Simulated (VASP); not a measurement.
# Mn in VASP: single point with PBE

Aim: the single point of Mn with PBE.

Everything below comes from runs of VASP 6.6.1. Logs are shortened: lines on timing, memory, paths and dates and some standing lists are left out, and cuts for length are marked.

### Step 1. The structure

The cell holds a slab with vacuum, 2 atoms: a = 6.096 Å, b = 4.311 Å, c = 14.000 Å, α = 90.00°, β = 90.00°, γ = 45.00°.

The cell was built by a generator and needn't be a form met in nature.

### Step 2. Single point, PBE, collinear spin, typed start

File INCAR:

```
  PREC = Accurate
  ENCUT = 520
  EDIFF = 1E-7
  ISMEAR = -1
  SIGMA = 0.05
  LREAL = F
  LASPH = T
  NELM = 150
  ALGO = Normal
  ISIF = 2
  LWAVE = F
  LCHARG = F
  ISPIN = 2
  MAGMOM = 3.5 3.5
  LORBIT = 11
  LMAXMIX = 4
  GGA = PE
  NBANDS = 24
```

File KPOINTS:

```
Automatic mesh
0
Gamma
  6 6 1
```

File POSCAR:

```
Mn
1.0
    6.0960000000      0.0000000000      0.0000000000
    3.0480000000      3.0480000000      0.0000000000
    0.0000000000      0.0000000000     14.0000000000
Mn
2
Direct
    0.0000000000      0.0000000000      0.5000000000
    0.5000000000      0.0000000000      0.5000000000
```

Potentials or basis: VASP PAW PBE potentials, release 64 (Mn_pv).

Started as:

```bash
cat potpaw_PBE.64/Mn_pv/POTCAR > POTCAR
mpirun -np 1 vasp_std > vasp.out
```

OUTCAR:

```text
PREC = Accurate
   ENCUT = 520
   EDIFF = 1E-7
   ISMEAR = -1
   LREAL = F
   LASPH = T
   NELM = 150
   ISIF = 2
   ISPIN = 2
   LORBIT = 11
   GGA = PE

 ion  position               nearest neighbor table
   1  0.000  0.000  0.500-   2 3.05   2 3.05   2 3.05   2 3.05
   2  0.500  0.000  0.500-   1 3.05   1 3.05   1 3.05   1 3.05

  LATTYP: Found a simple tetragonal cell.
 ALAT       =     4.3105229381
 C/A-ratio  =     3.2478657929

  Lattice vectors:

 A1 = (   3.0480000000,  -3.0480000000,   0.0000000000)
 A2 = (   3.0480000000,   3.0480000000,   0.0000000000)
 A3 = (   0.0000000000,   0.0000000000,  14.0000000000)

Analysis of symmetry for initial positions (statically):
=====================================================================
 Subroutine PRICEL returns following result:

  LATTYP: Found a simple tetragonal cell.
 ALAT       =     3.0480000000
 C/A-ratio  =     4.5931758530

  Lattice vectors:

 A1 = (   0.0000000000,  -3.0480000000,   0.0000000000)
 A2 = (   3.0480000000,   0.0000000000,   0.0000000000)
 A3 = (   0.0000000000,   0.0000000000,  14.0000000000)

   2 primitive cells build up your supercell.

 Routine SETGRP: Setting up the symmetry group for a
 simple tetragonal supercell.

 Subroutine GETGRP returns: Found 16 space group operations
 (whereof 16 operations were pure point group operations)
 out of a pool of 16 trial point group operations.

The static configuration has the point symmetry D_4h.

Analysis of symmetry for dynamics (positions and initial velocities):
=====================================================================
 Subroutine PRICEL returns following result:

  LATTYP: Found a simple tetragonal cell.
 ALAT       =     3.0480000000
 C/A-ratio  =     4.5931758530

  Lattice vectors:

 A1 = (   0.0000000000,  -3.0480000000,   0.0000000000)
 A2 = (   3.0480000000,   0.0000000000,   0.0000000000)
 A3 = (   0.0000000000,   0.0000000000,  14.0000000000)

   2 primitive cells build up your supercell.

 Routine SETGRP: Setting up the symmetry group for a
 simple tetragonal supercell.

 Subroutine GETGRP returns: Found 16 space group operations
 (whereof 16 operations were pure point group operations)
 out of a pool of 16 trial point group operations.

The dynamic configuration has the point symmetry D_4h.

Analysis of structural, dynamic, and magnetic symmetry:
=====================================================================
 Subroutine PRICEL returns following result:

  LATTYP: Found a simple tetragonal cell.
 ALAT       =     3.0480000000
 C/A-ratio  =     4.5931758530

  Lattice vectors:

 A1 = (   0.0000000000,  -3.0480000000,   0.0000000000)
 A2 = (   3.0480000000,   0.0000000000,   0.0000000000)
 A3 = (   0.0000000000,   0.0000000000,  14.0000000000)

   2 primitive cells build up your supercell.

 Routine SETGRP: Setting up the symmetry group for a
 simple tetragonal supercell.

 Subroutine GETGRP returns: Found 16 space group operations
 (whereof 16 operations were pure point group operations)
 out of a pool of 16 trial point group operations.

The overall configuration has the point symmetry D_4h.

 Subroutine INISYM returns: Found 16 space group operations
 (whereof 16 operations are pure point group operations),
 and found     2 'primitive' translations

----------------------------------------------------------------------------------------

                                     Primitive cell

  volume of cell :     130.0643

  direct lattice vectors                    reciprocal lattice vectors
     0.000000000 -3.048000000  0.000000000     0.000000000 -0.328083990  0.000000000
     3.048000000  0.000000000  0.000000000     0.328083990  0.000000000  0.000000000
     0.000000000  0.000000000 14.000000000     0.000000000  0.000000000  0.071428571

  length of vectors
     3.048000000  3.048000000 14.000000000     0.328083990  0.328083990  0.071428571

  position of ions in fractional coordinates (direct lattice)
     0.000000000  0.000000000  0.500000000

  ion indices of the primitive-cell ions
   primitive index   ion index
                 1           1

----------------------------------------------------------------------------------------

 KPOINTS: Automatic mesh

Automatic generation of k-mesh.
 Grid dimensions read from file:
 generate k-points for:    6    6    1

 Generating k-lattice:

  Cartesian coordinates                     Fractional coordinates (reciprocal lattice)
     0.027340332 -0.027340332  0.000000000     0.166666667  0.000000000  0.000000000
     0.000000000  0.054680665  0.000000000     0.000000000  0.166666667  0.000000000
     0.000000000  0.000000000  0.071428571     0.000000000  0.000000000  1.000000000

  Length of vectors
     0.038665069  0.054680665  0.071428571

  Shift w.r.t. Gamma in fractional coordinates (k-lattice)
     0.000000000  0.000000000  0.000000000

 Subroutine IBZKPT returns following result:
 ===========================================

 Found     10 irreducible k-points:

 Following reciprocal coordinates:
            Coordinates               Weight
  0.000000  0.000000  0.000000      1.000000
  0.166667  0.000000  0.000000      4.000000
  0.333333  0.000000  0.000000      4.000000
  0.500000  0.000000  0.000000      2.000000
  0.000000  0.166667  0.000000      4.000000
  0.500000  0.166667  0.000000      8.000000
 -0.333333  0.166667  0.000000      4.000000
  0.000000  0.333333  0.000000      4.000000
 -0.166667  0.333333  0.000000      4.000000
  0.000000  0.500000  0.000000      1.000000
   k-points           NKPTS =     10   k-points in BZ     NKDIM =     10   number of bands    NBANDS=     24
   number of dos      NEDOS =    301   number of ions     NIONS =      2
   total plane-waves  NPLWV = 165888
   dimension x,y,z NGX =    48 NGY =   32 NGZ =  108
   dimension x,y,z NGXF=    96 NGYF=   64 NGZF=  216
   ions per type =               2
   NGX,Y,Z   is equivalent  to a cutoff of  13.09, 12.34, 12.82 a.u.
   NGXF,Y,Z  is equivalent  to a cutoff of  26.18, 24.68, 25.65 a.u.
 SYSTEM =  unknown system
   PREC   = accura    normal or accurate (medium, high low for compatibility)
   ISTART =      0    job   : 0-new  1-cont  2-samecut
   ICHARG =      2    charge: 1-file 2-atom 10-const
   ISPIN  =      2    spin polarized calculation?
   LNONCOLLINEAR =      F non collinear calculations
   LSORBIT =      F    spin-orbit coupling
   LASPH  =      T    aspherical Exc in radial PAW
   ENCUT  =  520.0 eV  38.22 Ry    6.18 a.u.  11.33  8.01 26.03*2*pi/ulx,y,z
   NELM   =    150;   NELMIN=  2; NELMDL= -5     # of ELM steps
   EDIFF  = 0.1E-06   stopping-criterion for ELM
   LREAL  =      F    real-space projection
   EDIFFG = 0.1E-05   stopping-criterion for IOM
   NSW    =      0    number of steps for IOM
   IBRION =     -1    ionic relax: 0-MD 1-quasi-New 2-CG
   NFREE  =      0    steps in history (QN), initial steepest desc. (CG)
   ISIF   =      2    stress and relaxation
   ISYM   =      2    0-nonsym 1-usesym 2-fastsym
   POTIM  = 0.5000    time-step for ionic-motion
   TEBEG  =    0.0;   TEEND  =   0.0 temperature during run
   PSTRESS=    0.0 pullay stress
   NELECT =      26.0000    total number of electrons
   NUPDOWN=      -1.0000    fix difference up-down
   EMIN   =  10.00;   EMAX   =-10.00  energy-range for DOS
   EFERMI =   0.00;   METHOD = LEGACY
   ISMEAR =    -1;   SIGMA  =   0.05  broadening in eV -4-tet -1-fermi 0-gaus
   EFERMI_NEDOS =   21; number of points for ismear=-14 and -15
   IALGO  =     38    algorithm
   IMIX   =      4    mixing-type and parameters
     AMIX     =   0.40;   BMIX     =  1.00
     AMIX_MAG =   1.60;   BMIX_MAG =  1.00
  volume/ion in A,a.u.               =     130.06       877.72
  Fermi-wavevector in a.u.,A,eV,Ry     =   0.759749  1.435717  7.853529  0.577218
  Thomas-Fermi vector in A             =   1.858613
   LORBIT       =     11    0 simple, 1 ext, 2 COOP (PROOUT), +10 PAW based schemes
   GGA     = PE    functional components
   LHFCALC =     F    Hartree Fock is set to
   AEXX    =    0.0000 exact exchange contribution
   IVDW    =     0    specifies the selected vdW correction
   LEPSILON=     F    determine dielectric tensor
   LRPA    =     F    only Hartree local field effects (RPA)
 spin polarized calculation
  energy-cutoff  :      520.00
  volume of cell :      260.13
 maximum number of plane-waves:      7072
 NGX is ok and might be reduce to    48
   NGX = 23   NGY = 17   NGZ = 53

 number of electron      25.9999976 magnetization       9.3487077

 Free energy of the ion-electron system (eV)
  ---------------------------------------------------
  ext. energy  EPLUGINS =         0.00000000
  ---------------------------------------------------
  free energy    TOTEN  =       -13.12746723 eV

  energy without entropy =      -13.10529724  energy(sigma->0) =      -13.11638224

 E-fermi :  -1.8792     XC(G=0):  -2.8398

 val. band max:       -1.9544625985   @ k =   0.0000   0.1667   0.0000
 cond. band min:      -1.8545005993   @ k =   0.0000   0.3333   0.0000
 fundamental gap:      0.0999619993
 Fermi energy:        -1.8792109327

 spin component 1

 k-point     1 :       0.0000    0.0000    0.0000
  band No.  band energies     occupation
      1     -53.0106      1.00000
      2     -53.0039      1.00000
      3     -52.4295      1.00000
      4     -52.4295      1.00000
      5     -52.3924      1.00000
      6     -52.3924      1.00000
[... 259 lines left out ...]
     23       3.5386      0.00000
     24       3.5386      0.00000
 Fermi energy:        -1.8792109327

 spin component 2

 k-point     1 :       0.0000    0.0000    0.0000
  band No.  band energies     occupation
      1     -48.3079      1.00000
      2     -48.2995      1.00000
      3     -48.1169      1.00000
      4     -48.1169      1.00000
      5     -48.0716      1.00000
      6     -48.0716      1.00000
[... 259 lines left out ...]
     23       4.2680      0.00000
     24       4.2680      0.00000

------------------------ aborting loop because EDIFF is reached ----------------------------------------

  FORCE on cell =-STRESS in cart. coord.  units (eV):
  Direction    XX          YY          ZZ          XY          YZ          ZX
  --------------------------------------------------------------------------------------
  -------------------------------------------------------------------------------------
  Total       -3.6564106     -3.6564106     -0.0116572      0.0000000      0.0000000      0.0000000
  in kB      -22.5204768    -22.5204768     -0.0717985      0.0000000      0.0000000      0.0000000
  external PRESSURE =     -15.0375840 kB  Pullay stress =       0.0000000 kB

 VOLUME and BASIS-vectors are now :
 -----------------------------------------------------------------------------
  energy-cutoff  :      520.00
  volume of cell :      260.13
      direct lattice vectors                 reciprocal lattice vectors
     6.096000000  0.000000000  0.000000000     0.164041995 -0.164041995  0.000000000
     3.048000000  3.048000000  0.000000000     0.000000000  0.328083990  0.000000000
     0.000000000  0.000000000 14.000000000     0.000000000  0.000000000  0.071428571

 POSITION                                       TOTAL-FORCE (eV/Angst)
 -----------------------------------------------------------------------------------
      0.00000      0.00000      7.00000        -0.000000      0.000000      0.000000
      3.04800      0.00000      7.00000         0.000000     -0.000000      0.000000
 -----------------------------------------------------------------------------------
    total drift:                                0.000000     -0.000000     -0.000000

  FREE ENERGIE OF THE ION-ELECTRON SYSTEM (eV)
  ---------------------------------------------------
  free  energy   TOTEN  =       -13.1274672325 eV

  energy  without entropy=      -13.1052972439  energy(sigma->0) =      -13.11638224

 total charge

# of ion       s       p       d       tot
------------------------------------------
    1        0.337   6.064   4.872  11.273
    2        0.337   6.064   4.872  11.273
--------------------------------------------------
tot          0.674  12.128   9.744  22.546

 magnetization (x)

# of ion       s       p       d       tot
------------------------------------------
    1        0.053   0.028   4.141   4.222
    2        0.053   0.028   4.141   4.222
--------------------------------------------------
tot          0.106   0.057   8.282   8.445
```

It took 2.4 min on 1 thread of Intel Xeon 6975P-C (Granite Rapids), shared host; peak memory 0.54 GiB.

What came out:

* Free energy: -13.1275 eV
* Band gap on the k mesh: none (metal or under the smearing width)
* Net moment: 9.35 μB per cell
* Site moments: Mn +4.22 μB
* Valence electrons inside the program's atomic spheres: Mn 11.27

Levels at points of the mesh, in eV from the Fermi level:
Spin up:
```
           k point  band 16  band 17  band 18  band 19  band 20  band 21
(0.00, 0.00, 0.00)    -2.22    -1.85    -0.20     2.74     3.02     3.02
(0.50, 0.00, 0.00)    -2.89    -2.12    -2.12     2.15     2.15     4.71
(0.00, 0.50, 0.00)    -2.62    -0.14    -0.14     0.47     0.47     3.25
```
Spin down:
```
           k point  band 6  band 7  band 8  band 9  band 10  band 11
(0.00, 0.00, 0.00)  -46.19   -3.70   -0.55   -0.21     0.29     0.54
(0.50, 0.00, 0.00)  -46.21   -1.63   -1.63    0.45     0.45     0.48
(0.00, 0.50, 0.00)  -46.19   -0.77   -0.77    0.09     0.09     0.45
```
